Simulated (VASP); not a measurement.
All values below come from PBE GGA, VASP's PBE PAW potentials (set 64) (plane waves; VASP).

A VASP calculation is set up with these files.

INCAR:
```
SYSTEM = Co
PREC = Accurate
ENCUT = 500
EDIFF = 1E-6
NELM = 100
ALGO = Normal
LREAL = .FALSE.
LASPH = .TRUE.
ISMEAR = 1
SIGMA = 0.1
GGA = PE
LMAXMIX = 4
ISPIN = 2
MAGMOM = 1.6 1.6
LORBIT = 10
LWAVE = .FALSE.
LCHARG = .FALSE.
IBRION = 2
ISIF = 3
NSW = 40
EDIFFG = -0.02
PSTRESS = 100
```

File KPOINTS:
```
K-points
0
G
  17 17 9
0 0 0
```

### POSCAR
```
Co
1
    1.2291293085    -2.1289146429    -0.0000000000
    1.2291293085     2.1289146429     0.0000000000
    0.0000000000    -0.0000000000     3.9657481709
Co
2
Direct
  0.3333330000   0.6666670000   0.2500000000
  0.6666670000   0.3333330000   0.7500000000
```

POTCAR, in this order: Co (PBE.64 set). Program: vasp_std.

Problem. Estimate the energy per atom (σ→0), cell moment, band gap (on the k-mesh).

Solution. 
```yaml
energy per atom (σ→0): -7022 meV/atom
cell_moment: 3.17 μB
band gap (on the k-mesh): none (metal, semimetal or under 0.01 eV)
```

**OSZICAR**
```
...
DAV:   7    -0.140764560262E+02    0.32748E+00   -0.16667E+00 11342   0.256E+01    0.393E+00
DAV:   8    -0.140591660254E+02    0.17290E-01   -0.22336E-02 13505   0.182E+00    0.204E+00
DAV:   9    -0.140432127232E+02    0.15953E-01   -0.50510E-03 15175   0.122E+00    0.674E-01
DAV:  10    -0.140443631252E+02   -0.11504E-02   -0.12323E-03 13841   0.541E-01    0.249E-01
DAV:  11    -0.140443680995E+02   -0.49743E-05   -0.19192E-04 13199   0.211E-01    0.275E-02
DAV:  12    -0.140443668572E+02    0.12423E-05   -0.83799E-06 11048   0.302E-02    0.149E-02
DAV:  13    -0.140443664418E+02    0.41537E-06   -0.20795E-06  8387   0.226E-02
   1 F= -.12748977E+02 E0= -.12749285E+02  d E =-.127490E+02  mag=     3.1698
```

The compound is Co in the hcp structure. It was relaxed first under an external pressure of 10 GPa. With PSTRESS set, F and E0 in the last line of the OSZICAR include the pressure–volume term, while the energy per atom leaves it out.
